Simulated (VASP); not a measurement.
OSZICAR of a VASP run on Cr (bcc, two-atom cubic cell):

### OSZICAR
```
       N       E                     dE             d eps       ncg     rms          rms(c)
DAV:   1     0.222909143299E+03    0.22291E+03   -0.13918E+04  2688   0.184E+03
DAV:   2    -0.161741198948E+02   -0.23908E+03   -0.23724E+03  2832   0.499E+02
DAV:   3    -0.239911151754E+02   -0.78170E+01   -0.77871E+01  3392   0.104E+02
DAV:   4    -0.241087856249E+02   -0.11767E+00   -0.11765E+00  3408   0.123E+01
DAV:   5    -0.241111712025E+02   -0.23856E-02   -0.23856E-02  3688   0.133E+00    0.182E+01
DAV:   6    -0.211886758584E+02    0.29225E+01   -0.14660E+01  2800   0.485E+01    0.198E+00
DAV:   7    -0.211291842729E+02    0.59492E-01   -0.18720E-01  2808   0.472E+00    0.104E+00
DAV:   8    -0.211001943276E+02    0.28990E-01   -0.27016E-02  3232   0.255E+00    0.180E-01
DAV:   9    -0.210999433724E+02    0.25096E-03   -0.24903E-03  3160   0.535E-01    0.692E-02
DAV:  10    -0.211000037623E+02   -0.60390E-04   -0.19932E-04  3768   0.145E-01    0.354E-02
DAV:  11    -0.210999845381E+02    0.19224E-04   -0.13033E-04  2816   0.150E-01    0.702E-03
DAV:  12    -0.210999846884E+02   -0.15028E-06   -0.12889E-06  1952   0.136E-02
   1 F= -.15500106E+02 E0= -.15500309E+02  d E =-.155001E+02
       N       E                     dE             d eps       ncg     rms          rms(c)
DAV:   1    -0.259648232065E+02   -0.48648E+01   -0.14056E+02  2712   0.181E+02    0.253E+01
DAV:   2    -0.203224042493E+02    0.56424E+01   -0.23766E+01  2768   0.691E+01    0.467E+00
DAV:   3    -0.201149443398E+02    0.20746E+00   -0.99433E-01  2832   0.102E+01    0.335E+00
DAV:   4    -0.200572627989E+02    0.57682E-01   -0.13818E-01  2688   0.551E+00    0.573E-01
DAV:   5    -0.200545111294E+02    0.27517E-02   -0.27093E-02  3080   0.185E+00    0.168E-01
DAV:   6    -0.200543947639E+02    0.11637E-03   -0.14347E-03  3912   0.406E-01    0.129E-01
DAV:   7    -0.200543159803E+02    0.78784E-04   -0.10071E-03  2816   0.431E-01    0.413E-02
DAV:   8    -0.200543055534E+02    0.10427E-04   -0.48781E-05  2896   0.918E-02    0.116E-02
DAV:   9    -0.200543049477E+02    0.60570E-06   -0.53755E-06  3008   0.284E-02
   2 F= -.15182868E+02 E0= -.15182917E+02  d E =0.317237E+00
       N       E                     dE             d eps       ncg     rms          rms(c)
DAV:   1    -0.246732605965E+02   -0.46190E+01   -0.95022E+01  2776   0.164E+02    0.155E+01
DAV:   2    -0.210698918401E+02    0.36034E+01   -0.19293E+01  2856   0.517E+01    0.240E+00
DAV:   3    -0.209910069203E+02    0.78885E-01   -0.16842E-01  2856   0.388E+00    0.131E+00
DAV:   4    -0.209573138712E+02    0.33693E-01   -0.56366E-02  2896   0.285E+00    0.206E-01
DAV:   5    -0.209571719212E+02    0.14195E-03   -0.24631E-03  3784   0.585E-01    0.173E-01
DAV:   6    -0.209572082420E+02   -0.36321E-04   -0.39691E-04  3144   0.294E-01    0.133E-01
DAV:   7    -0.209569949584E+02    0.21328E-03   -0.11018E-04  2824   0.167E-01    0.641E-03
DAV:   8    -0.209569952164E+02   -0.25806E-06   -0.24381E-06  2432   0.154E-02
   3 F= -.15531302E+02 E0= -.15531591E+02  d E =-.311967E-01
       N       E                     dE             d eps       ncg     rms          rms(c)
DAV:   1    -0.209498450286E+02    0.71499E-02   -0.16983E-02  2752   0.207E+00    0.231E-01
DAV:   2    -0.209491640093E+02    0.68102E-03   -0.36399E-03  2808   0.743E-01    0.369E-02
DAV:   3    -0.209491486027E+02    0.15407E-04   -0.41331E-05  2928   0.620E-02    0.224E-02
DAV:   4    -0.209491418694E+02    0.67332E-05   -0.12133E-05  2784   0.450E-02    0.398E-03
DAV:   5    -0.209491417300E+02    0.13946E-06   -0.24249E-06  2128   0.206E-02
   4 F= -.15531373E+02 E0= -.15531662E+02  d E =-.312669E-01
```

Problem. Which electronic solver shows in the log?

Solution. It is blocked Davidson (ALGO = Normal, or the opening steps of other solvers). The INCAR had ALGO = Normal.

Problem. How was spin treated?

Solution. Without spin polarisation: there is no mag entry.

Problem. Can the final energy be trusted as converged?

Solution. Self-consistency was reached. It stopped with EDIFF = 1E-6, NELM = 100, NSW = 40 and EDIFFG = -0.02 after 4 ionic steps (LDA (Ceperley-Alder, Perdew-Zunger), plane waves, VASP's LDA PAW potentials (set 64)). Energy and stress use the plane-wave basis of the starting cell.

The crystal is bcc Cr in its two-atom cubic cell, which could hold antiferromagnetic order, though none was set here. This run relaxes it under an external pressure of 45 GPa. Symmetry was kept, so distortions that lower it aren't found. The run is not spin-polarised, so no magnetic state was tried.
